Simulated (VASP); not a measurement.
Method: PBE GGA, VASP's PBE PAW potentials (set 64) (plane waves; VASP).

VASP ran on this input.

INCAR:
```
ALGO  =  Normal
EDIFF  =  1E-6
ENCUT  =  400
GGA  =  PE
ISIF  =  2
ISMEAR  =  0
LASPH  =  .TRUE.
LCHARG  =  .FALSE.
LMAXMIX  =  6
LREAL  =  .FALSE.
LWAVE  =  .FALSE.
NELM  =  100
PREC  =  Accurate
SIGMA  =  0.05
SYSTEM  =  PtS2
```

**KPOINTS**
```
Automatic mesh
0
Gamma
7 7 4
0 0 0
```

### POSCAR
```
PtS2
1
    1.7531920000    -3.0933310000     0.0000000000
    1.7531920000     3.0933310000     0.0000000000
    0.0000000000     0.0000000000     5.0249290000
Pt S
1 2
Direct
  0.0000000000   0.0000000000   0.0000000000
  0.3333330000   0.6666670000   0.2300000000
  0.6895910000   0.3562570000   0.7700000000
```

POTCAR, in this order: Pt S (PBE.64 set). Program: vasp_std.

Predict the energy per atom (σ→0), pressure, largest force.

The energy per atom (σ→0) is -5.080 eV/atom. The pressure comes out as 10.96 GPa and the largest force is 1.522 eV/Å.

**OSZICAR**
```
...
DAV:   8    -0.152443309544E+02    0.20970E-01   -0.72537E-02  3691   0.211E+00    0.126E+00
DAV:   9    -0.152396190573E+02    0.47119E-02   -0.14740E-02  3579   0.138E+00    0.209E-01
DAV:  10    -0.152398861403E+02   -0.26708E-03   -0.16699E-03  3922   0.310E-01    0.106E-01
DAV:  11    -0.152399305707E+02   -0.44430E-04   -0.63822E-05  3754   0.655E-02    0.366E-02
DAV:  12    -0.152399330126E+02   -0.24418E-05   -0.15330E-05  3817   0.393E-02    0.929E-03
DAV:  13    -0.152399342682E+02   -0.12557E-05   -0.11545E-06  3011   0.934E-03    0.372E-03
DAV:  14    -0.152399345368E+02   -0.26860E-06   -0.30370E-07  2276   0.437E-03
   1 F= -.15239935E+02 E0= -.15239935E+02  d E =-.835979E-14
```

The compound is PtS2 in the 1T layered structure. The cell was not relaxed at this level, atoms are displaced from their ideal sites.
